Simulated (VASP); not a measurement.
Here is a VASP 6.6.1 calculation.

The input INCAR:

```
  PREC = Normal
  ENCUT = 520
  EDIFF = 1E-4
  ISMEAR = 0
  SIGMA = 0.15
  LREAL = F
  LASPH = T
  NELM = 60
  ALGO = Fast
  ISIF = 3
  LWAVE = F
  LCHARG = F
  GGA = PE
  IBRION = 2
  NSW = 24
  EDIFFG = -0.08
```

KPOINTS

```
regular mesh
0
Gamma
  5 5 5
```

POSCAR

```
Cd2TeO
1.0
   -2.2318468600      2.2318468600      4.0056819200
    2.2318468600     -2.2318468600      4.0056819200
    2.2318468600      2.2318468600     -4.0056819200
Cd Te O
2 1 1
Direct
    0.2500000000      0.7500000000      0.5000000000
    0.7500000000      0.2500000000      0.5000000000
    0.0000000000      0.0000000000      0.0000000000
    0.5000000000      0.5000000000      0.0000000000
```

Potentials or basis: VASP PAW PBE potentials, release 64 (Cd, Te, O).

The run is started by

```console
$ cat potpaw_PBE.64/Cd/POTCAR potpaw_PBE.64/Te/POTCAR potpaw_PBE.64/O/POTCAR > POTCAR
$ mpirun -np 1 vasp_std > vasp.out
```

(1) Predict the band gap on the k mesh.

(2) What does it give for the relaxed cell?

(3) Predict the space group after relaxing (to 0.05 Å).

(4) Estimate the relaxed volume.

Answers

(1) none (metal or under the smearing width).

(2) a = 4.867 Å, b = 4.867 Å, c = 4.867 Å, α = 120.82°, β = 120.82°, γ = 88.59°.

(3) I4/mmm (No. 139).

(4) 20.12 Å³/atom.

Caveat: the k mesh is coarse (spacing up to 0.40 Å⁻¹), so the values aren't converged.

Timing: the PBE cell relaxation behind this (4 atoms in its input) took 36 s (wall time) on one MPI rank of Intel Xeon Platinum 8559C (Emerald Rapids). The host was shared, so the time is rough.
